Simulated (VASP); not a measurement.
# A VASP 6.6.1 single-point calculation on YSb

INCAR

```
IBRION = -1
PREC = Accurate
LREAL = .FALSE.
ISIF = 2
NSW = 0
LASPH = .TRUE.
ENCUT = 350
NBANDS = 15
NELM = 120
METAGGA = RTPSS
LCHARG = .FALSE.
ISMEAR = 0
EDIFF = 1E-7
SIGMA = 0.01
LWAVE = .FALSE.
```

KPOINTS

```
KPOINTS created by Atomic Simulation Environment
0
Gamma
6 6 6
0 0 0
```

POSCAR

```
Y  Sb
 1.0000000000000000
     0.0000000000000000    3.4682596681847486    3.4682596681847486
     3.4682596681847486    0.0000000000000000    3.4682596681847486
     3.4682596681847486    3.4682596681847486    0.0000000000000000
 Y   Sb
   1   1
Cartesian
  0.0000000000000000  0.0000000000000000  0.0000000000000000
  1.7341298340923743  1.7341298340923743  1.7341298340923743
```

The recommended PBE PAW datasets give the neutral cell 16 valence electrons.

Command

```
mpirun -np 1 vasp_std
```

How does this run end, and what does it give?

It converged. Results: gap between bands v and c on the k mesh 1.47 eV; least direct gap on the k mesh 1.47 eV; pressure -0.3 GPa. Band v is the last that the valence electrons fill when counted band by band, and c is the next.

OSZICAR

```
N       E                     dE             d eps       ncg     rms          rms(c)
DAV:   1     0.883593565769E+02    0.88359E+02   -0.62554E+03   480   0.861E+02
DAV:   2     0.323345315795E+02   -0.56025E+02   -0.52146E+02   621   0.169E+02
DAV:   3     0.295373959871E+02   -0.27971E+01   -0.27728E+01   674   0.347E+01
DAV:   4     0.294576988027E+02   -0.79697E-01   -0.79683E-01   675   0.548E+00
DAV:   5     0.294567058234E+02   -0.99298E-03   -0.99297E-03   695   0.573E-01    0.614E+01
DAV:   6     0.172242784344E+02   -0.12232E+02   -0.90655E+01   480   0.763E+01    0.836E+00
DAV:   7     0.171062197537E+02   -0.11806E+00   -0.30572E+00   880   0.104E+01    0.584E+00
DAV:   8     0.171548433407E+02    0.48624E-01   -0.19482E-01   529   0.351E+00    0.223E+00
DAV:   9     0.171453493407E+02   -0.94940E-02   -0.69171E-02   725   0.158E+00    0.139E+00
DAV:  10     0.171394720412E+02   -0.58773E-02   -0.15085E-02   797   0.658E-01    0.566E-01
DAV:  11     0.171392936099E+02   -0.17843E-03   -0.21697E-03   606   0.346E-01    0.685E-02
DAV:  12     0.171390921301E+02   -0.20148E-03   -0.52218E-04   715   0.129E-01    0.423E-02
DAV:  13     0.171391091084E+02    0.16978E-04   -0.39519E-05   594   0.484E-02    0.208E-02
DAV:  14     0.171391159002E+02    0.67918E-05   -0.24408E-05   706   0.205E-02    0.262E-02
DAV:  15     0.171391129526E+02   -0.29476E-05   -0.83992E-06   738   0.171E-02    0.621E-03
DAV:  16     0.171391103423E+02   -0.26104E-05   -0.29294E-06   797   0.728E-03    0.368E-03
DAV:  17     0.171391112102E+02    0.86797E-06   -0.17651E-07   529   0.394E-03    0.122E-03
DAV:  18     0.171391109593E+02   -0.25088E-06   -0.52040E-08   331   0.150E-03    0.536E-04
DAV:  19     0.171391108822E+02   -0.77171E-07   -0.20470E-08   254   0.831E-04
   1 F= 0.17139111E+02 E0= 0.17139111E+02  d E =-.822186E-22
```

On sound settings PBEsol gives a gap of 1.38 eV on its mesh and a pressure of -1.2 GPa for the intended cell.

Run time: the VASP run behind this (2 atoms in its input) took 62 s (wall time) on one MPI rank of Intel Xeon Platinum 8488C. The host was shared with other jobs, which can slow a run.
